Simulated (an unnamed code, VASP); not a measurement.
# Cross-check of Al16Cu32Si63 (rapidly quenched Si57Al14Cu29) between VASP and the unnamed code, part 2 of 2

One calculation is typed for both programs; each brings its own data sets. How far apart do they land? Of the first pair: The structure shown is the start of the unnamed-code relaxation below; VASP solves that cell, so the two are compared at the walk's first step.

VASP 6.6.1 and the unnamed code.

So far. Step 3 (VASP: single point, PBE, start cell, pair 1): The run ends at a pressure of 3.35 GPa, with forces up to 0.19 eV/Å.

## 6. VASP: single point, PBE, relaxed atoms in a fixed cell, pair 2

Level of this step: PBE; plane waves and PAW (Si, Al, Cu) (VASP).

The same cell, functional, mesh and smearing now go to VASP, with its own data sets.

Input file INCAR:

```
SYSTEM = Al16Cu32Si63
PREC = Accurate
ENCUT = 600
EDIFF = 1E-06
NELM = 120
ISMEAR = 0
SIGMA = 0.025
LREAL = Auto
ALGO = Normal
GGA = PE
NBANDS = 416
LASPH = .TRUE.
LORBIT = 11
LWAVE = .FALSE.
LCHARG = .FALSE.
ISIF = 2
GGA_COMPAT = .FALSE.
EFERMI = MIDGAP
NCORE = 4
```

Input file POSCAR:

```
Al16Cu32Si63
1.0
   12.0807000000     -0.0811000000      0.1368200000
   -0.0811000000     12.0085500000      0.0306600000
    0.1368200000      0.0306600000     11.5870300000
Si Al Cu
63 16 32
Direct
    0.6984200000      0.9058500000      0.3286900000
    0.3575000000      0.5042100000      0.6113400000
    0.4744300000      0.1830900000      0.6966800000
    0.1583200000      0.5074300000      0.6711600000
    0.8547400000      0.7769000000      0.3462900000
    0.6542200000      0.1083500000      0.9734900000
    0.9869400000      0.6195500000      0.1114200000
    0.2389900000      0.7255400000      0.6476000000
    0.3047300000      0.5153800000      0.8220400000
    0.2063000000      0.6386400000      0.0437800000
    0.2459700000      0.9236200000      0.6650800000
    0.4708400000      0.8202200000      0.8239000000
    0.5732200000      0.7287800000      0.3796300000
    0.1877100000      0.8890400000      0.1017900000
    0.0224400000      0.5955700000      0.3974700000
    0.8197700000      0.1698600000      0.3040900000
    0.1789000000      0.3286800000      0.7847200000
    0.4634600000      0.0834100000      0.0485800000
    0.5719600000      0.5351400000      0.4546800000
    0.8859500000      0.6264900000      0.6787100000
    0.7977800000      0.8323900000      0.6928100000
    0.7560500000      0.0319700000      0.6620900000
    0.0738900000      0.9375000000      0.7654300000
    0.4895000000      0.8834800000      0.5720100000
    0.9881100000      0.4215400000      0.1236500000
    0.4956300000      0.0149800000      0.2332500000
    0.8978300000      0.8874300000      0.0903100000
    0.9345600000      0.4161000000      0.5014200000
    0.9758000000      0.7012800000      0.9209900000
    0.5476700000      0.7867400000      0.0125500000
[... 75 atom lines left out ...]
    0.3816200000      0.6696700000      0.9398900000
    0.9899100000      0.0872900000      0.8860300000
    0.0669100000      0.6654900000      0.7372900000
    0.9476700000      0.0654400000      0.6702400000
    0.5627200000      0.8358800000      0.2067200000
    0.7460000000      0.4332500000      0.4254200000
```

Input file KPOINTS:

```
Automatic mesh
0
Gamma
1 1 1
0 0 0
```

Potentials, in the order of the species: Si, Al and Cu (PBE family, release 64).

Command:

```bash
$ mpirun -np 16 vasp_gam
```

Numbers of over 12 decimals in the logs are rounded to 6 here.

The log of the run:

```text
[... set-up lines as in an earlier step ...]
 entering main loop
       N       E                     dE             d eps       ncg     rms          rms(c)
DAV:   1     0.822282246317E+04    0.82228E+04   -0.29660E+05   832   0.222E+03
DAV:   2     0.168017003074E+04   -0.65427E+04   -0.62387E+04   832   0.563E+02
DAV:   3    -0.163216919005E+03   -0.18434E+04   -0.16610E+04   832   0.267E+02
DAV:   4    -0.543609311855E+03   -0.38039E+03   -0.33242E+03  1328   0.124E+02
[...]
DAV:  22    -0.501641262070E+03    0.51628E-05   -0.17713E-05   936   0.350E-02    0.359E-02
DAV:  23    -0.501641259288E+03    0.27812E-05   -0.99716E-06   872   0.182E-02    0.239E-02
DAV:  24    -0.501641260087E+03   -0.79873E-06   -0.68867E-06   832   0.105E-02
   1 F= -.50164126E+03 E0= -.50164126E+03  d E =-.576775E-08
```

OUTCAR, selected parts (step 6):

```text
  Total       29.5585046     29.0088308     28.9383078      0.5968946     -0.5010673     -0.2849999
  in kB       28.1785815     27.6545688     27.5873381      0.5690289     -0.4776752     -0.2716948
  external PRESSURE =      27.8068295 kB  Pullay stress =       0.0000000 kB

 POSITION                                       TOTAL-FORCE (eV/Angst)
[...]
4.37175      0.90605      4.27184        -0.000981      0.019354      0.002461
     10.42538      2.60450      8.73839         0.003886      0.011282     -0.001553
     10.37664      6.38719      3.31423         0.030399      0.036155     -0.009614
      0.29372     10.15069      2.89903        -0.040650      0.011290     -0.003881
     11.15370      4.97992      8.47612        -0.021624      0.033350     -0.015857
      6.90234      4.60855      8.80750         0.023658      0.034102     -0.008211
      9.58156      3.73426      1.56158        -0.000305     -0.000952     -0.000493
      2.51705      9.33263     10.13366         0.000268     -0.014968     -0.008795
      4.33269      9.57144      1.92555        -0.016772      0.000700     -0.018575
      4.22856     11.36458     11.05316        -0.010533     -0.014639     -0.000207
     11.35350      1.18935      1.38047         0.001801     -0.002897      0.005840
     10.61451      5.29493     11.03584        -0.000037     -0.014754      0.009208
      3.76817      1.48405      6.67581        -0.008768     -0.014225     -0.007145
      4.55472      6.85703      1.71934        -0.000890     -0.006250      0.000157
[...]
-----------------------------------------------------------------------------------
    total drift:                                0.033488      0.008435      0.001520

  FREE ENERGIE OF THE ION-ELECTRON SYSTEM (eV)
  ---------------------------------------------------
  free  energy   TOTEN  =      -501.6412600871 eV

  energy  without entropy=     -501.6412600813  energy(sigma->0) =     -501.64126008

[... 1 part as in an earlier step ...]

[... 2 further parts left out ...]
[key lines of the parts left out:]
E-fermi :   8.1399
```

The run ends at a pressure of 2.78 GPa, with forces up to 0.049 eV/Å.

## 7. Comparison

What differs besides the data sets and the points named for the pairs above, as far as they apply: the data sets hold 908 valence electrons in the unnamed code (on its PAW soft_1 files) and 652 in VASP; the cutoff is 420 eV in the unnamed code and 600 eV in VASP (PREC = Accurate, projectors in real space). Total energies have different zeros and are not compared.

Both answers:

```csv
quantity,unnamed code,VASP,difference
pressure (GPa),2.66,2.78,-0.12
gap on the k mesh (eV),0.197,0.196,+0.001
```

The largest component of a force difference here is 33 meV/Å. A gap on the mesh is an upper bound, since the band edges may lie between its points. VASP's last cycles still show a density residual of 2e-03, so its state may not be settled.

## 8. The unnamed code: single point, PBE, pair 3

With cell and atoms fixed, the geometry can't cause a difference; cores, projectors, grids and the points listed under the comparison can. The cell compared in this pair holds 1811.40 Å³, against 1680.64 Å³ for the pair before.

The cell is taken from a series of runs on this material, whose earlier steps may have relaxed, scaled, displaced or heated it; both programs get it as it stands.

Input file input.yaml:

```yaml
crystal:
  lattice:
    - [12.19003, 0.0, 0.0]
    - [0.0, 12.19003, 0.0]
    - [0.0, 0.0, 12.19003]
  atoms:
    - { symbol: Si, position: [0.72434, 0.96141, 0.29124] }
    - { symbol: Si, position: [0.37997, 0.49474, 0.57645] }
    - { symbol: Si, position: [0.50362, 0.1456, 0.63303] }
    - { symbol: Si, position: [0.08647, 0.52967, 0.64918] }
    - { symbol: Si, position: [0.80827, 0.76922, 0.37025] }
    - { symbol: Si, position: [0.68731, 0.16262, 0.87449] }
    - { symbol: Si, position: [0.96694, 0.60571, 0.22809] }
    - { symbol: Si, position: [0.25963, 0.68804, 0.66037] }
    - { symbol: Si, position: [0.3941, 0.47166, 0.83773] }
    - { symbol: Si, position: [0.24892, 0.6333, 0.075] }
    - { symbol: Si, position: [0.22902, 0.90537, 0.66217] }
    - { symbol: Si, position: [0.39961, 0.78352, 0.81445] }
    - { symbol: Si, position: [0.5953, 0.7723, 0.39533] }
    - { symbol: Si, position: [0.19105, 0.95503, 0.09933] }
    - { symbol: Si, position: [0.97778, 0.62825, 0.46562] }
    - { symbol: Si, position: [0.79812, 0.19303, 0.25948] }
    - { symbol: Si, position: [0.18649, 0.36533, 0.79385] }
    - { symbol: Si, position: [0.42175, 0.12413, 0.99906] }
    - { symbol: Si, position: [0.55201, 0.57028, 0.46847] }
    - { symbol: Si, position: [0.89871, 0.66455, 0.72738] }
    - { symbol: Si, position: [0.83795, 0.8607, 0.7825] }
    - { symbol: Si, position: [0.75158, 0.97476, 0.61353] }
    - { symbol: Si, position: [0.04289, 0.90216, 0.83116] }
    - { symbol: Si, position: [0.45871, 0.85936, 0.59753] }
    - { symbol: Si, position: [0.96291, 0.38282, 0.17913] }
    - { symbol: Si, position: [0.45326, 0.96441, 0.22388] }
    - { symbol: Si, position: [0.80938, 0.93695, 0.05765] }
    - { symbol: Si, position: [0.92146, 0.42725, 0.53946] }
    - { symbol: Si, position: [0.95342, 0.6895, 0.0092] }
    - { symbol: Si, position: [0.52577, 0.79752, 0.01084] }
[... 75 atom lines left out ...]
    - { symbol: Cu, position: [0.39899, 0.6383, 0.95227] }
    - { symbol: Cu, position: [0.04872, 0.07803, 0.81786] }
    - { symbol: Cu, position: [0.09627, 0.68464, 0.77529] }
    - { symbol: Cu, position: [0.95748, 0.96777, 0.641] }
    - { symbol: Cu, position: [0.61035, 0.82955, 0.20601] }
    - { symbol: Cu, position: [0.73974, 0.48968, 0.49312] }
kpoints:
  mp_grid: { grid: [1, 1, 1] }
hamiltonian:
  xc: pbe
  pseudopotentials: { kind: paw, paw: { folder: soft_1 } }
scf:
  occupations: { method: gaussian, width: 0.025 }
output:
  forces: true
```

Command:

```bash
$ dft run input.yaml --threads 4 --pin off --max-ram 15872MiB --backend cpu --events-out ev --progress --plain --runs-dir out
```

The log of the run:

```text
[...]
Crystal: 111 atoms, lattice volume = 1811.400 Å³
Basis set: ecut = 420 eV, 35513 PW (Γ), exchange–correlation on 180×180×180 points (8 copies of the dense FFT grid, shifted against one another)
Bands: 565, of which v1, the nominal top of the filled ones, is band 454 counted from 1 (453 counted from 0)
Symmetry: 1 space group operations
[...]
k-points: 1
[...]
atom   5  Si     0.46736484    -0.25842345     0.27112447
  atom   6  Si     0.21954229     0.28587784     1.33007336
  atom   7  Si    -0.09965107    -0.74947351    -0.20940710
  atom   8  Si     0.16477134     0.29934930    -0.05691098
[...]
atom 108  Cu    -0.25178056    -0.32201343     0.47422346
  atom 109  Cu    -0.04415910     0.20325202     0.04120707
  atom 110  Cu    -0.35548814    -0.29442018    -0.63490800
  atom 111  Cu    -0.73392651    -0.79279027    -0.12750834
  max |Σ_I F_I| component: 2.85e-5 eV/Å
[key lines of the parts left out:]
SCF converged after 15 iterations
Free energy (F): -260620.615157 eV
Fermi energy:    9.326548 eV
```

Run time: 50 s. Hardware: 4 threads of Arm Neoverse V1, shared host; peak memory 2.8 GiB.

## 9. VASP: single point, PBE, pair 3

The same cell, functional, mesh and smearing now go to VASP, with its own data sets.

Changes to INCAR since step 6:

```diff
@@ -2,3 +2,3 @@
 PREC = Accurate
-ENCUT = 600
+ENCUT = 520
 EDIFF = 1E-06
@@ -17,3 +17,2 @@
 GGA_COMPAT = .FALSE.
-EFERMI = MIDGAP
 NCORE = 4
```

Input file POSCAR:

```
Al16Cu32Si63
1.0
   12.1900300000      0.0000000000      0.0000000000
    0.0000000000     12.1900300000      0.0000000000
    0.0000000000      0.0000000000     12.1900300000
Si Al Cu
63 16 32
Direct
    0.7243400000      0.9614100000      0.2912400000
    0.3799700000      0.4947400000      0.5764500000
    0.5036200000      0.1456000000      0.6330300000
    0.0864700000      0.5296700000      0.6491800000
    0.8082700000      0.7692200000      0.3702500000
    0.6873100000      0.1626200000      0.8744900000
    0.9669400000      0.6057100000      0.2280900000
    0.2596300000      0.6880400000      0.6603700000
    0.3941000000      0.4716600000      0.8377300000
    0.2489200000      0.6333000000      0.0750000000
    0.2290200000      0.9053700000      0.6621700000
    0.3996100000      0.7835200000      0.8144500000
    0.5953000000      0.7723000000      0.3953300000
    0.1910500000      0.9550300000      0.0993300000
    0.9777800000      0.6282500000      0.4656200000
    0.7981200000      0.1930300000      0.2594800000
    0.1864900000      0.3653300000      0.7938500000
    0.4217500000      0.1241300000      0.9990600000
    0.5520100000      0.5702800000      0.4684700000
    0.8987100000      0.6645500000      0.7273800000
    0.8379500000      0.8607000000      0.7825000000
    0.7515800000      0.9747600000      0.6135300000
    0.0428900000      0.9021600000      0.8311600000
    0.4587100000      0.8593600000      0.5975300000
    0.9629100000      0.3828200000      0.1791300000
    0.4532600000      0.9644100000      0.2238800000
    0.8093800000      0.9369500000      0.0576500000
    0.9214600000      0.4272500000      0.5394600000
    0.9534200000      0.6895000000      0.0092000000
    0.5257700000      0.7975200000      0.0108400000
[... 75 atom lines left out ...]
    0.3989900000      0.6383000000      0.9522700000
    0.0487200000      0.0780300000      0.8178600000
    0.0962700000      0.6846400000      0.7752900000
    0.9574800000      0.9677700000      0.6410000000
    0.6103500000      0.8295500000      0.2060100000
    0.7397400000      0.4896800000      0.4931200000
```

KPOINTS is that of step 6.

Command:

```bash
$ mpirun -np 16 vasp_gam
```

The log of the run:

```text
[... set-up lines as in an earlier step ...]
 entering main loop
       N       E                     dE             d eps       ncg     rms          rms(c)
DAV:   1     0.735971922962E+04    0.73597E+04   -0.27228E+05   832   0.193E+03
DAV:   2     0.132112280253E+04   -0.60386E+04   -0.57702E+04   832   0.498E+02
DAV:   3    -0.225889493876E+03   -0.15470E+04   -0.13826E+04   856   0.237E+02
DAV:   4    -0.526274125151E+03   -0.30038E+03   -0.26016E+03  1328   0.108E+02
[...]
DAV:  21    -0.479328247317E+03    0.49112E-05   -0.12875E-04  1120   0.114E-01    0.253E-02
DAV:  22    -0.479328249024E+03   -0.17061E-05   -0.25920E-05  1272   0.424E-02    0.147E-02
DAV:  23    -0.479328249611E+03   -0.58778E-06   -0.85744E-06   880   0.283E-02
   1 F= -.47932825E+03 E0= -.47931869E+03  d E =-.191225E-01
```

Hardware: 16 MPI ranks of AMD EPYC 9R45 (Zen 5), shared host.

Parts of OUTCAR (step 9):

```text
  Total      -29.7875360    -19.8262529    -27.0968204      4.5846236     -4.1549832      2.1697547
  in kB      -26.3469799    -17.5362570    -23.9670506      4.0550849     -3.6750693      1.9191411
  external PRESSURE =     -22.6167625 kB  Pullay stress =       0.0000000 kB

 POSITION                                       TOTAL-FORCE (eV/Angst)
 -----------------------------------------------------------------------------------
      8.82973     11.71962      3.55022        -0.091303      0.485525      0.240908
      4.63185      6.03090      7.02694         0.399055      0.314251     -0.299548
      6.13914      1.77487      7.71665        -1.171174     -0.076326     -0.106109
      1.05407      6.45669      7.91352        -0.010397      0.042469      0.770976
      9.85284      9.37681      4.51336         0.452972     -0.261395      0.270351
      8.37833      1.98234     10.66006         0.214688      0.284660      1.349879
     11.78703      7.38362      2.78042        -0.117539     -0.745125     -0.207828
[...]
3.97883      1.22595      4.11365        -0.448595     -0.607773      0.366247
     10.82584      2.06402      8.02348        -0.145734      0.052683     -0.114989
      9.42777      6.83105      3.82011         0.175034      0.616553     -0.448057
     12.10104     10.09761      2.75373         0.243287     -0.005463     -0.048167
     10.88155      4.56285      9.08803        -0.298002     -0.460087      0.256425
      6.90078      4.00174      9.37194         0.220539     -0.173861     -0.295677
[...]
-----------------------------------------------------------------------------------
    total drift:                                0.009876     -0.013005      0.007045

  FREE ENERGIE OF THE ION-ELECTRON SYSTEM (eV)
  ---------------------------------------------------
  free  energy   TOTEN  =      -479.3282496113 eV

  energy  without entropy=     -479.3091270791  energy(sigma->0) =     -479.31868835

[... 1 part as in an earlier step ...]

[... 2 further parts left out ...]
[key lines of the parts left out:]
E-fermi :   7.2340
```

The gap is under twice the smearing width, so the edge states are partly filled and the run can't tell a small gap from a semimetal.

## 10. Differences

What differs besides the data sets and the points named for the pairs above, as far as they apply: the data sets hold 908 valence electrons in the unnamed code (on its PAW soft_1 files) and 652 in VASP. Total energies have different zeros and are not compared.

Forces on 10 of the 111 atoms, those with the largest forces and the largest differences (eV/Å; atoms numbered as in POSCAR):

| atom | unnamed code x, y, z | VASP x, y, z |
| --- | --- | --- |
| Si14 | -1.629, -2.087, -0.631 | -1.632, -2.102, -0.638 |
| Si17 | 0.591, 0.703, 0.630 | 0.600, 0.716, 0.659 |
| Si19 | -0.357, -0.456, -0.045 | -0.354, -0.455, -0.015 |
| Si33 | 0.199, 0.358, -0.032 | 0.220, 0.346, -0.053 |
| Si37 | 1.438, 0.494, -1.477 | 1.456, 0.490, -1.462 |
| Si44 | 2.782, 1.359, 1.738 | 2.789, 1.362, 1.745 |
| Si50 | -1.851, 1.459, 0.724 | -1.858, 1.464, 0.721 |
| Al68 | -2.612, -0.710, 0.886 | -2.600, -0.702, 0.875 |
| Cu84 | 2.286, 0.503, 0.597 | 2.292, 0.509, 0.585 |
| Cu107 | -2.458, -0.721, -1.692 | -2.453, -0.723, -1.685 |

The forces differ by 9.4 meV/Å r.m.s., which is 1.5 % of the r.m.s. force of 0.621 eV/Å (both taken over all components).

## 11. What came out

```yaml
r_m_s_force_difference_single_point_pbe_start_cell_pair_1: 10 meV/Å
difference_in_gap_on_the_k_mesh_single_point_pbe_relaxed_atoms_in_a_fixed_cell_pair_2: 6.9e-4 eV
r_m_s_force_difference_single_point_pbe_relaxed_atoms_in_a_fixed_cell_pair_2: 10 meV/Å
r_m_s_force_difference_single_point_pbe_pair_3: 1.5 % of the r.m.s. force
```

What this shows: The r.m.s. force difference is 10 meV/Å (single point, PBE, start cell, pair 1), within the 12 meV/Å picked in this series as the mark of a large difference. The data sets hold unlike numbers of valence electrons (908 in the unnamed code and 652 in VASP), so part of the differences may come from the potentials. Such differences can come from data sets, numerical settings and the points named under the comparisons, not from the functional's error against experiment.

[Lines on the potential files, build, host, timing and source positions are cut from VASP's logs without a mark.]

[Logs are printed without paths, hosts, clocks, repeated set-up lines and the standing remarks that a program may print on its own settings, such as how far it seeks lower states.]

[Hosts, paths, dates, database ids (printed as entryN), source tags and the programs' standing remarks are cut or masked in the printed files.]

[VASP runs that did not converge can be left out without a line of their own.]
